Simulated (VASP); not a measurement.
Here is a VASP 6.6.1 calculation.

File INCAR:

```
PREC = Accurate
ENCUT = 520
EDIFF = 1E-7
ISMEAR = 0
SIGMA = 0.1
LREAL = F
LASPH = T
NELM = 100
ALGO = Fast
ISIF = 2
LWAVE = F
LCHARG = F
GGA = PE
NBANDS = 46
```

File KPOINTS:

```
Automatic mesh
0
Gamma
  5 5 1
```

POSCAR

```
Na2Nb2Se4Cl
1.0
    1.7703330000      3.0744260000      0.0781340000
   -1.7366670000      3.0549890000      0.0360800000
    0.1859030000      0.2915000000     15.6737690000
Se Nb Na Cl
4 2 2 1
Direct
    0.3266225535      0.2805079559      0.1427046645
    0.7082065419      0.6491942955      0.6316568185
    0.3227428526      0.2830118369      0.3432004608
    0.6826838716      0.6240473348      0.8530127342
    0.9602275648      0.9780452332      0.2456191429
    0.9838783336      0.0204580138      0.7435569916
    0.9569230456      0.0688928094     -0.0020955954
    0.9994394433      0.0469137084      0.5020944325
    0.6932261618      0.6567826535      0.4078342452
```

Potentials or basis: VASP PAW PBE potentials, release 64 (Se, Nb_sv, Na_pv, Cl).

Command:

```bash
$ cat potpaw_PBE.64/Se/POTCAR potpaw_PBE.64/Nb_sv/POTCAR potpaw_PBE.64/Na_pv/POTCAR potpaw_PBE.64/Cl/POTCAR > POTCAR
$ mpirun -np 1 vasp_std > vasp.out
```

Predict the band gap on the k mesh.

none (metal or under the smearing width).

What does it give for the pressure?

17.6 GPa.

Predict the largest force.

7.163 eV/Å.

Stress tensor (GPa, compression positive):
```
25.04 -0.18 -1.43
-0.18 12.02 -3.83
-1.43 -3.83 15.89
```

Caveat: the k mesh is coarse (spacing up to 0.41 Å⁻¹), so the values aren't converged; so large a pressure means that the cell lies far from this level's equilibrium, or that cutoff or potentials fall short; an odd number of electrons without spin polarisation forces a metal; a magnetic or distorted state may lie lower.

Cost: the PBE single point behind this (9 atoms in its input) needed 3.2 min of wall time on one MPI rank of Intel Xeon 6975P-C (Granite Rapids). The host was shared with other jobs.
